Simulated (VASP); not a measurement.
These are PBE GGA, VASP's PBE PAW potentials (set 64) (plane waves; VASP 6.6.1) values and carry that method's errors.

VASP input:

File POSCAR:
```
GdN
5.07960
  0.0000000000   0.5000000000   0.5000000000
  0.5000000000   0.0000000000   0.5000000000
  0.5000000000   0.5000000000   0.0000000000
Gd N
1 1
Cartesian
  0.0000000000   0.0000000000   0.0000000000
  0.5000000000   0.5000000000   0.5000000000
```

INCAR:
```
SYSTEM = GdN
PREC = Accurate; ENCUT = 520; LREAL = F
LASPH = T
EDIFF = 1E-6; NELM = 100; ALGO = Normal
LMAXMIX = 6
ISMEAR = 1; SIGMA = 0.5
GGA = PE
ISIF = 2
LWAVE = F; LCHARG = F
```

KPOINTS:
```
Automatic mesh
0
Gamma
8 8 8
0 0 0
```

POTCAR, in this order: Gd_3 N (PBE.64 set). Program: vasp_std.

The 4f electrons are frozen in the core of the lanthanide potential, so 4f levels, which can set the real gap, and their magnetism are missing.

Task: Estimate the energy per atom (σ→0), pressure, band gap (on the k-mesh).

Result: 
- energy per atom (σ→0): -8.057 eV/atom
- band gap (on the k-mesh): none (metal, semimetal or under 0.01 eV)
- pressure: -8.11 GPa

### OSZICAR
```
...
DAV:   7    -0.161122605151E+02    0.22779E+00   -0.15686E+00   727   0.799E+00    0.156E+01
DAV:   8    -0.161140680818E+02   -0.18076E-02   -0.14432E-01   698   0.399E+00    0.610E+00
DAV:   9    -0.161080478176E+02    0.60203E-02   -0.17550E-02   783   0.118E+00    0.752E-01
DAV:  10    -0.161084058781E+02   -0.35806E-03   -0.64708E-04   873   0.229E-01    0.531E-01
DAV:  11    -0.161083666071E+02    0.39271E-04   -0.25190E-04   772   0.113E-01    0.166E-02
DAV:  12    -0.161083676734E+02   -0.10663E-05   -0.95299E-06   816   0.275E-02    0.154E-02
DAV:  13    -0.161083675543E+02    0.11910E-06   -0.22116E-06   586   0.108E-02
   1 F= -.16108368E+02 E0= -.16114139E+02  d E =0.173132E-01
```

The compound is GdN in the rock salt structure. The cell was not relaxed at this level. The run is one of a series of settings (ISMEAR = 1, SIGMA = 0.5 against the base run), some of them coarse on purpose.
